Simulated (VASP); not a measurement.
Given:

```xyz
6
Lattice="-1.9022 1.9022 4.7954 1.9022 -1.9022 4.7954 1.9022 1.9022 -4.7954" Properties=species:S:1:pos:R:3 pbc="T T T"
Ti     0.0000     1.9022     2.3977
Ti     1.9022     1.9022    -4.7954
O      0.0000     1.9022     0.4003
O      0.0000     0.0000     7.5934
O      1.9022     1.9022    -2.7980
O      0.0000     1.9022     4.3951
```

These are optB88-vdW, VASP's PBE PAW potentials (set 64) (plane waves; VASP) values and carry that method's errors. Settings: 520 eV cut-off, 9×9×9 Γ-centred mesh, tetrahedra with Blöchl corrections, potentials Ti_sv O.

Tabulate the total density of states (states/eV per cell) against energy (eV; zero at the valence-band maximum or, without a gap, the Fermi level).

| E (eV) | DOS (states/eV) |
|---|---|
| -9.98 | 0.00 |
| -9.56 | 0.00 |
| -9.15 | 0.00 |
| -8.84 | 0.00 |
| -8.42 | 0.00 |
| -8.00 | 0.00 |
| -7.59 | 0.00 |
| -7.17 | 0.00 |
| -6.75 | 0.00 |
| -6.44 | 0.00 |
| -6.03 | 0.00 |
| -5.61 | 0.00 |
| -5.19 | 0.00 |
| -4.78 | 0.00 |
| -4.46 | 9.43 |
| -4.05 | 5.15 |
| -3.63 | 8.75 |
| -3.22 | 3.20 |
| -2.80 | 3.78 |
| -2.38 | 4.72 |
| -2.07 | 6.90 |
| -1.65 | 3.59 |
| -1.24 | 3.98 |
| -0.82 | 5.29 |
| -0.41 | 5.86 |
| 0.01 | 0.23 |
| 0.32 | 0.00 |
| 0.74 | 0.00 |
| 1.16 | 0.00 |
| 1.57 | 0.00 |
| 1.99 | 0.00 |
| 2.30 | 0.29 |
| 2.72 | 2.04 |
The table stops at 2.72 eV because only four empty bands were computed; the conduction band goes on above.

Within 2 eV below the valence-band maximum the largest weight inside VASP's projection spheres is O p.

The compound is TiO2 in the anatase structure, one of several forms; rutile is the usual stable one. It was relaxed first.
